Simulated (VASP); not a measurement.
# A VASP study of BaTiO3 (Barioperovskite) (r2SCAN): structure first, properties next, part 3 of 5

Wanted: the relaxed cell of BaTiO3 (Barioperovskite) and its properties. The start is a cell from a database of measured crystal structures.

VASP 6.6.1; r2SCAN; plane waves and PAW (Ba_sv, Ti_sv, O).

So far, gap on the k-mesh (eV): 2.73 in steps 2, 3 and 4. The relaxed cell has a, b, c = 3.980, 5.734, 5.763 Å (conventional setting).

### Step 5. Band structure (r2SCAN)

Levels along the symmetry lines show where the bands peak and cross; KPOINTS_OPT computes them in the converged potential.

INCAR

```
SYSTEM = BaTiO3
PREC = Accurate
ENCUT = 520
EDIFF = 1E-06
NELM = 100
ISMEAR = 0
SIGMA = 0.05
LREAL = .FALSE.
ALGO = Normal
METAGGA = R2SCAN
LASPH = .TRUE.
NBANDS = 35
LORBIT = 11
LWAVE = .FALSE.
LCHARG = .FALSE.
KPAR = 4
```

POSCAR

```
BaTiO3
1.0
    3.9800582646      0.0000000000      0.0000000000
    0.0000000000      2.8671609550      2.8814086414
    0.0000000000     -2.8671609550      2.8814086414
Ba Ti O
1 1 3
Direct
    0.0000000000      0.0075936221      0.0075936221
    0.5000000000      0.5231443017      0.5231443017
    0.0000000000      0.4910629772      0.4910629772
    0.5000000000      0.4943383536      0.9807407453
    0.5000000000      0.9807407453      0.4943383536
```

KPOINTS

```
Automatic mesh
0
Gamma
5 5 5
0 0 0
```

KPOINTS_OPT

```
Line mode
16
Line-mode
Reciprocal
  0.00000000   0.00000000   0.00000000 GAMMA
  0.00000000   0.49753377  -0.49753377 X

  0.00000000   0.49753377  -0.49753377 X
  0.00000000   0.00000000  -0.50000000 S

  0.00000000   0.00000000  -0.50000000 S
 -0.50000000   0.00000000  -0.50000000 R

 -0.50000000   0.00000000  -0.50000000 R
 -0.50000000   0.49753377  -0.49753377 A

 -0.50000000   0.49753377  -0.49753377 A
 -0.50000000   0.00000000   0.00000000 Z

 -0.50000000   0.00000000   0.00000000 Z
  0.00000000   0.00000000   0.00000000 GAMMA

  0.00000000   0.00000000   0.00000000 GAMMA
  0.00000000  -0.50000000  -0.50000000 Y

  0.00000000  -0.50000000  -0.50000000 Y
  0.00000000  -0.49753377  -0.50246623 X1

  0.00000000  -0.49753377  -0.50246623 X1
 -0.50000000  -0.49753377  -0.50246623 A1

 -0.50000000  -0.49753377  -0.50246623 A1
 -0.50000000  -0.50000000  -0.50000000 T

 -0.50000000  -0.50000000  -0.50000000 T
  0.00000000  -0.50000000  -0.50000000 Y

 -0.50000000   0.00000000   0.00000000 Z
 -0.50000000  -0.50000000  -0.50000000 T
```

Potentials, in the order of the species: Ba_sv, Ti_sv and O (PBE family, release 64).

On the command line:

```bash
$ mpirun -np 4 vasp_std
```

The log of the run:

```text
[... set-up lines as in an earlier step ...]
 entering main loop
       N       E                     dE             d eps       ncg     rms          rms(c)
DAV:   1     0.374871421431E+03    0.37487E+03   -0.20342E+04  1893   0.127E+03
DAV:   2    -0.523039844303E+02   -0.42718E+03   -0.39756E+03  2041   0.366E+02
DAV:   3    -0.948491525290E+02   -0.42545E+02   -0.41854E+02  2636   0.114E+02
DAV:   4    -0.969405643830E+02   -0.20914E+01   -0.20797E+01  2787   0.205E+01
DAV:   5    -0.969885220715E+02   -0.47958E-01   -0.47933E-01  2449   0.276E+00    0.233E+01
DAV:   6    -0.738029816418E+02    0.23186E+02   -0.20921E+01  2227   0.556E+01    0.654E+00
DAV:   7    -0.742499695833E+02   -0.44699E+00   -0.28274E+00  2247   0.114E+01    0.538E+00
DAV:   8    -0.742598258528E+02   -0.98563E-02   -0.28587E-01  2765   0.459E+00    0.189E+00
DAV:   9    -0.742762231602E+02   -0.16397E-01   -0.12624E-01  2239   0.268E+00    0.682E-01
DAV:  10    -0.742776437206E+02   -0.14206E-02   -0.39143E-02  2530   0.116E+00    0.720E-01
DAV:  11    -0.742720526888E+02    0.55910E-02   -0.24374E-02  2201   0.136E+00    0.122E-01
DAV:  12    -0.742719904141E+02    0.62275E-04   -0.13094E-03  2191   0.226E-01    0.114E-01
DAV:  13    -0.742717691656E+02    0.22125E-03   -0.65515E-04  2580   0.187E-01    0.195E-02
DAV:  14    -0.742717683951E+02    0.77045E-06   -0.41445E-05  2315   0.428E-02    0.901E-03
DAV:  15    -0.742717663780E+02    0.20172E-05   -0.75636E-06  2479   0.159E-02    0.550E-03
DAV:  16    -0.742717664933E+02   -0.11538E-06   -0.13813E-06  1787   0.952E-03
   1 F= -.74271766E+02 E0= -.74271766E+02  d E =-.450223E-27
 Start KPOINTS_OPT (optional k-point list driver)
k-point batch [1-27\192]
       N       E                     dE             ncg
DAV:   1     0.196437930369E+03   -0.23926E+05     1890
DAV:   2    -0.107261354724E+05   -0.10923E+05     2066
DAV:   3    -0.118443936279E+05   -0.11183E+04     2716
DAV:   4    -0.118913406660E+05   -0.46947E+02     2724
DAV:   5    -0.118923487668E+05   -0.10081E+01     2425
DAV:   6    -0.118923629653E+05   -0.14198E-01     2413
DAV:   7    -0.118923634264E+05   -0.46112E-03     2435
DAV:   8    -0.118923634420E+05   -0.15618E-04     1813
DAV:   9    -0.118923634427E+05   -0.70800E-06     1736
[...]
k-point batch [190-192\192]
       N       E                     dE             ncg
DAV:   1     0.306965220475E+05   -0.45038E+04      210
DAV:   2     0.294418005000E+05   -0.12547E+04      226
DAV:   3     0.292997113409E+05   -0.14209E+03      304
DAV:   4     0.292929523382E+05   -0.67590E+01      292
DAV:   5     0.292927655442E+05   -0.18679E+00      249
DAV:   6     0.292927615089E+05   -0.40354E-02      276
DAV:   7     0.292927613574E+05   -0.15146E-03      268
DAV:   8     0.292927613518E+05   -0.55779E-05      225
DAV:   9     0.292927613515E+05   -0.29851E-06      204
```

Run time: 2.3 min. Hardware: 4 MPI ranks of Intel Xeon Platinum 8559C (Emerald Rapids), shared host; peak memory 0.93 GiB.

Parts of OUTCAR (step 5):

```text
   k-points           NKPTS =     27   k-points in BZ     NKDIM =     27   number of bands    NBANDS=     35

   NELECT =      40.0000    total number of electrons

 E-fermi :   3.5626

 k-point     1 :       0.0000    0.0000    0.0000
  band No.  band energies     occupation
    ...
     16       1.9818      2.00000
     17       2.1928      2.00000
     18       2.7818      2.00000
     19       2.8011      2.00000
     20       2.8688      2.00000
     21       5.9179      0.00000
     22       6.1124      0.00000
     23       6.1891      0.00000
     24       7.9115      0.00000
     25       7.9748      0.00000
    ...

  Total       -0.0431627     -0.0256587     -0.0039852      0.0000000      0.0000000      0.0000000
  in kB       -1.0515817     -0.6251289     -0.0970917      0.0000000      0.0000000      0.0000000
  external PRESSURE =      -0.5912674 kB  Pullay stress =       0.0000000 kB

 POSITION                                       TOTAL-FORCE (eV/Angst)
 -----------------------------------------------------------------------------------
      0.00000      0.00000      0.04376         0.000000      0.000000     -0.001566
      1.99003      0.00000      3.01479         0.000000      0.000000     -0.005228
      0.00000      0.00000      2.82991         0.000000      0.000000      0.005421
      1.99003     -1.39459      4.25031         0.000000      0.002433      0.000686
      1.99003      1.39459      4.25031         0.000000     -0.002433      0.000686
 -----------------------------------------------------------------------------------
    total drift:                                0.000000      0.000001      0.005645

  FREE ENERGIE OF THE ION-ELECTRON SYSTEM (eV)
  ---------------------------------------------------
  free  energy   TOTEN  =       -74.2717664933 eV

  energy  without entropy=      -74.2717664933  energy(sigma->0) =      -74.27176649

[... 7 parts as in an earlier step ...]

[... 9 further parts left out ...]
```

Numbers from this step:

- electronic steps: 16
- bands: 35
- Fermi energy: 3.563 eV
- pressure: -0.05913 GPa
- least gap on mesh and path: 2.583 eV
- least direct gap on mesh and path: 3.049 eV
- valence top at k: -0.5, -0.4977, -0.5023

Electronic bands along the path, in eV, zero at the valence-band top; v1 is the highest filled band, c1 the lowest empty one:

```
          point     v4     v3     v2     v1    c1    c2    c3    c4
              Γ  -1.14  -0.55  -0.53  -0.47  2.58  2.78  2.85  4.58
0.47 of the way  -1.39  -1.15  -1.03  -0.64  3.22  3.45  3.51  5.06
              X  -1.69  -0.96  -0.88  -0.28  4.04  4.08  4.37  5.37
0.47 of the way  -1.40  -1.34  -1.11  -0.61  3.51  4.05  4.13  5.23
              S  -1.83  -1.68  -0.99  -0.83  2.79  4.04  4.05  4.57
0.47 of the way  -1.57  -1.43  -0.96  -0.56  3.28  4.05  4.12  5.07
              R  -1.77  -0.98  -0.94  -0.08  4.08  4.10  4.46  5.09
0.47 of the way  -2.50  -0.70  -0.59  -0.05  4.26  4.31  4.56  6.29
              A  -2.43  -0.20  -0.02   0.00  4.57  4.60  4.73  6.98
0.53 of the way  -2.19  -0.99  -0.67  -0.60  3.63  4.16  4.34  6.11
              Z  -1.65  -1.54  -1.22  -1.12  2.95  3.99  4.17  4.57
0.47 of the way  -1.46  -1.41  -0.85  -0.74  2.87  3.33  3.48  4.63
              Γ  -1.14  -0.55  -0.53  -0.47  2.58  2.78  2.85  4.58
0.47 of the way  -1.46  -1.05  -1.03  -0.68  3.35  3.37  3.57  5.09
              Y  -1.69  -0.96  -0.88  -0.28  4.04  4.08  4.37  5.37
0.53 of the way  -1.69  -0.96  -0.88  -0.28  4.04  4.08  4.37  5.37
             X1  -1.69  -0.96  -0.88  -0.28  4.04  4.08  4.37  5.37
0.53 of the way  -2.41  -0.48  -0.46  -0.23  4.24  4.39  4.51  6.78
             A1  -2.43  -0.20  -0.02   0.00  4.57  4.60  4.73  6.98
0.47 of the way  -2.43  -0.20  -0.02   0.00  4.57  4.60  4.73  6.98
              T  -2.43  -0.20  -0.02   0.00  4.57  4.60  4.73  6.98
0.47 of the way  -2.41  -0.48  -0.46  -0.23  4.24  4.39  4.51  6.78
              Y  -1.69  -0.96  -0.88  -0.28  4.04  4.08  4.37  5.37
      jump to Z  -1.65  -1.54  -1.22  -1.12  2.95  3.99  4.17  4.57
0.53 of the way  -2.34  -1.03  -0.54  -0.45  3.95  4.24  4.38  6.35
              T  -2.43  -0.20  -0.02   0.00  4.57  4.60  4.73  6.98
```

Of the projections kept (Ba, Ti, O), the largest for each band there; the rest of the weight can lie on other orbitals:

```
point      v4      v3      v2      v1       c1       c2       c3       c4
    Γ  O 0.98  O 0.83  O 0.86  O 0.88  Ti 0.93  Ti 0.86  Ti 0.85  Ti 0.92
    X  O 0.86  O 0.89  O 0.90  O 0.97  Ti 0.84  Ti 0.84  Ti 0.87  Ti 0.87
    S  O 0.89  O 0.84  O 0.86  O 0.90  Ti 0.93  Ti 0.83  Ti 0.83  Ti 0.92
    R  O 0.85  O 0.89  O 0.89  O 0.98  Ti 0.84  Ti 0.84  Ti 0.87  Ti 0.89
    A  O 0.61  O 1.00  O 1.00  O 1.00  Ti 0.84  Ti 0.84  Ti 0.84  Ba 0.51
    Z  O 0.82  O 0.85  O 0.83  O 0.86  Ti 0.90  Ti 0.83  Ti 0.82  Ti 0.92
```

The path lowers the gap by 0.15 eV against the mesh alone, so a band edge lies off the mesh.

On this path the gap is indirect, 2.58 eV, with the valence top at A1 and the conduction bottom at Γ. The least direct gap is 3.05 eV.

### Step 6. Total and projected DOS (r2SCAN)

A density of states needs more k-points than a total energy; ISMEAR = -5 takes tetrahedra, and LORBIT projects the states on the PAW spheres. The mesh is finer than in the run before.

Changes to INCAR since step 5:

```diff
@@ -5,3 +5,3 @@
 NELM = 100
-ISMEAR = 0
+ISMEAR = -5
 SIGMA = 0.05
@@ -16 +16,2 @@
 KPAR = 4
+NEDOS = 2001
```

POSCAR is that of step 5.

KPOINTS

```
Automatic mesh
0
Gamma
7 7 7
0 0 0
```

On the command line:

```bash
$ mpirun -np 4 vasp_std
```

The log of the run:

```text
[... set-up lines as in an earlier step ...]
 entering main loop
       N       E                     dE             d eps       ncg     rms          rms(c)
DAV:   1     0.371169268382E+03    0.37117E+03   -0.20317E+04  4480   0.126E+03
DAV:   2    -0.521679798397E+02   -0.42334E+03   -0.39469E+03  4834   0.362E+02
DAV:   3    -0.948262952229E+02   -0.42658E+02   -0.41939E+02  6301   0.114E+02
DAV:   4    -0.969389162477E+02   -0.21126E+01   -0.20994E+01  6600   0.207E+01
DAV:   5    -0.969884578489E+02   -0.49542E-01   -0.49511E-01  5842   0.279E+00    0.233E+01
DAV:   6    -0.738008395360E+02    0.23188E+02   -0.20822E+01  5297   0.557E+01    0.653E+00
DAV:   7    -0.742497177453E+02   -0.44888E+00   -0.28490E+00  5228   0.114E+01    0.538E+00
DAV:   8    -0.742601055956E+02   -0.10388E-01   -0.29051E-01  6569   0.459E+00    0.189E+00
DAV:   9    -0.742764441214E+02   -0.16339E-01   -0.12566E-01  5239   0.268E+00    0.687E-01
DAV:  10    -0.742776785401E+02   -0.12344E-02   -0.39065E-02  5883   0.115E+00    0.714E-01
DAV:  11    -0.742721728031E+02    0.55057E-02   -0.24189E-02  5259   0.135E+00    0.121E-01
DAV:  12    -0.742721190883E+02    0.53715E-04   -0.13040E-03  5184   0.226E-01    0.114E-01
DAV:  13    -0.742718987330E+02    0.22036E-03   -0.67977E-04  6122   0.191E-01    0.201E-02
DAV:  14    -0.742718985803E+02    0.15274E-06   -0.42346E-05  5473   0.433E-02    0.107E-02
DAV:  15    -0.742718960963E+02    0.24839E-05   -0.10612E-05  6028   0.193E-02    0.579E-03
DAV:  16    -0.742718961735E+02   -0.77155E-07   -0.16708E-06  4441   0.103E-02
   1 F= -.74271896E+02 E0= -.74271896E+02  d E =0.000000E+00
```

Wall time 79 s (4 MPI ranks); peak memory 1 GiB.

OUTCAR, selected parts (step 6):

```text
   k-points           NKPTS =     64   k-points in BZ     NKDIM =     64   number of bands    NBANDS=     35

   NELECT =      40.0000    total number of electrons

 E-fermi :   3.2584

 k-point     1 :       0.0000    0.0000    0.0000
  band No.  band energies     occupation
    ...
     16       1.9816      2.00000
     17       2.1929      2.00000
     18       2.7819      2.00000
     19       2.8013      2.00000
     20       2.8689      2.00000
     21       5.9179      0.00000
     22       6.1124      0.00000
     23       6.1889      0.00000
     24       7.9113      0.00000
     25       7.9744      0.00000
    ...

  Total       -0.0380408     -0.0272450     -0.0039407      0.0000000      0.0000000      0.0000000
  in kB       -0.9267944     -0.6637760     -0.0960090      0.0000000      0.0000000      0.0000000
  external PRESSURE =      -0.5621931 kB  Pullay stress =       0.0000000 kB

 POSITION                                       TOTAL-FORCE (eV/Angst)
 -----------------------------------------------------------------------------------
      0.00000      0.00000      0.04376         0.000000     -0.000000     -0.001906
      1.99003      0.00000      3.01479         0.000000     -0.000000     -0.012634
      0.00000      0.00000      2.82991         0.000000     -0.000000      0.007357
      1.99003     -1.39459      4.25031         0.000000      0.003797      0.003591
      1.99003      1.39459      4.25031         0.000000     -0.003797      0.003591
 -----------------------------------------------------------------------------------
    total drift:                                0.000000      0.000001      0.005661

  FREE ENERGIE OF THE ION-ELECTRON SYSTEM (eV)
  ---------------------------------------------------
  free  energy   TOTEN  =       -74.2718961735 eV

  energy  without entropy=      -74.2718961735  energy(sigma->0) =      -74.27189617

[... 7 parts as in an earlier step ...]

[... 9 further parts left out ...]
```

Numbers from this step:

```
irreducible k points : 64
free energy (TOTEN)  : -74.2719 eV
Fermi energy         : 3.258 eV
pressure             : -0.05622 GPa
valence top at k     : 0.4286, 0.4286, 0.4286
gap on the k-mesh    : 2.664 eV
```

The density of states has structure finer than the step of the table below, so its rows give means over 0.5 eV, whole bins alone (the curve runs from -12.0 to 7.96 eV). Peaks (eV: height): total -10.28: 12.6, -2.61: 8.88, -2.44: 8.79, -0.90: 8.45; O p -3.12: 2.40, -2.61: 4.74, -2.44: 4.38, -0.90: 5.54; Ti d -3.63: 1.02, 4.13: 5.85, 5.24: 1.50; Ba p -10.28: 11.0; Ba d -2.61: 0.219.

States under -12.0 eV and over 8.0 eV are left out. The density of states by energy, zero at the valence-band top; means over each step; 7 of 8 lines; values in states/eV/cell:

```
energy (eV)   total      O p     Ti d     Ba p     Ba d     Ti p     Ti s
      -11.5       0        0        0        0        0        0        0
      -11.0   0.177  0.00544   9.2e-4    0.145   8.6e-5   5.4e-5        0
      -10.5    4.90   0.0980   0.0155     4.18  0.00235  0.00164   3.5e-4
      -10.0    6.94   0.0721   0.0125     6.17  0.00147  0.00336  0.00101
       -9.5       0        0        0        0        0        0        0
       -9.0       0        0        0        0        0        0        0
       -8.5       0        0        0        0        0        0        0
       -8.0       0        0        0        0        0        0        0
       -7.5       0        0        0        0        0        0        0
       -7.0       0        0        0        0        0        0        0
       -6.5       0        0        0        0        0        0        0
       -6.0       0        0        0        0        0        0        0
       -5.5       0        0        0        0        0        0        0
       -5.0       0        0        0        0        0        0        0
       -4.5  0.0107  0.00563   3.7e-4        0   3.1e-5   6.7e-5  0.00149
       -4.0    2.54     1.31    0.369  0.00761   0.0196   0.0339    0.174
       -3.5    3.76     1.90    0.746   0.0334   0.0335   0.0647   0.0534
       -3.0    4.36     2.26    0.615   0.0794   0.0605    0.132   0.0320
       -2.5    7.27     3.77    0.694    0.292    0.169    0.196   0.0270
       -2.0    3.71     2.04    0.332    0.102   0.0731   0.0611   0.0233
       -1.5    2.48     1.50    0.145   0.0253   0.0437   0.0424   0.0163
       -1.0    5.88     3.84    0.160    0.113   0.0874   0.0396   0.0125
       -0.5    5.03     3.46   0.0980   0.0849   0.0568   0.0214  0.00500
        0.0   0.969    0.697  0.00257  0.00330  0.00933   7.7e-4   1.5e-5
        0.5       0        0        0        0        0        0        0
        1.0       0        0        0        0        0        0        0
        1.5       0        0        0        0        0        0        0
        2.0       0        0        0        0        0        0        0
        2.5  0.0117   6.7e-4  0.00877        0   2.4e-4   7.1e-6        0
        3.0    1.38    0.103     1.04   6.9e-4   0.0188  0.00211   7.0e-4
        3.5    2.70    0.266     2.04  0.00236   0.0289  0.00396  0.00168
        4.0    5.50    0.665     4.19  0.00708   0.0550  0.00648  0.00269
        4.5    2.46    0.287     1.90  0.00620   0.0309  0.00283   7.8e-4
        5.0    1.16   0.0885    0.923   2.0e-4  0.00250   0.0172  0.00570
        5.5    1.68    0.165     1.26   4.2e-4   0.0133   0.0305   0.0168
        6.0    1.17    0.143    0.723   7.0e-4   0.0884   0.0231  0.00964
        6.5    1.68    0.233    0.883  0.00197    0.203   0.0308   0.0175
        7.0    1.94    0.301    0.815  0.00321    0.365   0.0327   0.0104
        7.5    2.37    0.390    0.719  0.00508    0.650   0.0304  0.00358
```

The gap on this mesh is 2.66 eV, over the 2.58 eV of the band run, since this mesh misses a band edge. In the top eV of the valence band the largest shares in the PAW spheres are O p 68 %. The rest lies in smaller channels or between the spheres.

(Continued in part 4 of 5.)

[Lines on the potential files, build, host, timing and source positions are cut from VASP's logs without a mark.]

[Logs are printed without paths, hosts, clocks, repeated set-up lines and the standing remarks that a program may print on its own settings, such as how far it seeks lower states.]

[Hosts, paths, dates, database ids (printed as entryN), source tags and the programs' standing remarks are cut or masked in the printed files.]

[A measured line is paired with the nearest computed mode of its activity, which favours agreement.]

[In band tables of VASP the shares of atoms and orbitals are scaled to a sum of 1 inside the atoms' spheres.]
